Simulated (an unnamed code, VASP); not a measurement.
Li3B: VASP beside the unnamed code

File INCAR:

```
PREC = Accurate
ENCUT = 600
EDIFF = 1E-6
ISMEAR = 0
SIGMA = 0.1
LREAL = False
LASPH = True
NELM = 60
ALGO = Normal
ISIF = 3
LWAVE = False
LCHARG = False
GGA = PE
IBRION = 2
NSW = 90
EDIFFG = -0.04
```

The input KPOINTS:

```
regular mesh
0
Gamma
  4 4 4
```

File POSCAR:

```
Li3B
1.0
    5.1787902100      0.0000000000      0.0000000000
    0.0000000000      5.1787902100      0.0000000000
    0.0000000000      0.0000000000      3.8425643200
Li B
6 2
Direct
    0.2500000000      0.7500000000      0.0000000000
    0.7500000000      0.7500000000      0.0000000000
    0.7500000000      0.2500000000      0.0000000000
    0.2500000000      0.2500000000      0.0000000000
    0.5000000000      0.0000000000      0.4939999900
    0.0000000000      0.5000000000      0.5060000100
    0.5000000000      0.0000000000      0.9336000100
    0.0000000000      0.5000000000      0.0663999900
```

Input for the unnamed code:

```yaml
crystal:
  lattice:
    - [5.17879021, 0.0, 0.0]
    - [0.0, 5.17879021, 0.0]
    - [0.0, 0.0, 3.84256432]
  atoms:
    - { symbol: Li, position: [0.25, 0.75, 0.0] }
    - { symbol: Li, position: [0.75, 0.75, 0.0] }
    - { symbol: Li, position: [0.75, 0.25, 0.0] }
    - { symbol: Li, position: [0.25, 0.25, 0.0] }
    - { symbol: Li, position: [0.5, 0.0, 0.49399999] }
    - { symbol: Li, position: [0.0, 0.5, 0.50600001] }
    - { symbol: B, position: [0.5, 0.0, 0.93360001] }
    - { symbol: B, position: [0.0, 0.5, 0.06639999] }
basis:
  ecutwfc: 420
kpoints:
  mp_grid: { grid: [4, 4, 4] }
hamiltonian:
  xc: pbe
scf:
  occupations: { method: gaussian, width: 0.1 }
  lower_state_search: "off"
output:
  forces: true
  stress: true
  eigenvalues: true
relax:
  adjacent_minimum: "off"
  f_tol: 0.04
  max_steps: 70
  cell: { stress_tol: 0.4 }
```

Change from the starting cell: species swapped into the WO3 type (P4/nmm, No. 129).

Alike in both runs: task relaxation of cell and atoms; functional PBE; k mesh 4 × 4 × 4; occupations gaussian, width 0.1 eV; no spin polarisation.

|  | VASP | unnamed code |
| --- | --- | --- |
| version | VASP 6.6.1 | unnamed code |
| potentials or method | VASP PAW PBE potentials, release 64 (Li_sv, B) | scalar-relativistic, plane waves, PAW |
| plane-wave cutoff (eV) | 600 | 420 |
| valence electrons in the cell | 24 | 24 |

```tsv
	VASP	unnamed code	unnamed code less VASP
gap on the k mesh at the Fermi level, each at its own relaxed structure (eV)	none	none	-
relaxed volume (Å³/atom)	20.74	22.05	+1.318
relaxed cell length with the largest relative difference (Å)	6.148	6.301	+0.1526
energy change over the relaxation (meV/atom)	-529	-545	-15.9
```

A gap of «none» marks a metal or a gap that the smearing closes. One of these differences is far larger than is usual between the two programs; its cause wasn't traced.

Caveats: the k mesh is coarse (spacing up to 0.41 Å⁻¹), so the values aren't converged; the cutoff is under 1.25 times the usual one of these potentials, so pressure, stress and relaxed cells hold a basis-set (Pulay) error (VASP); the volume moved by over 15 % (VASP).

Run times:

- unnamed code: 53 s of wall time on 1 thread of an Arm Neoverse N1, started by `dft run input.yaml --threads 1 --pin off --max-ram 2048MiB --backend cpu --events-out ev --progress --plain --runs-dir out`.

Each run was timed once on a shared host, so it is rough. The unnamed code's time covers its whole relaxation, of 9 steps. The unnamed code was a development build.
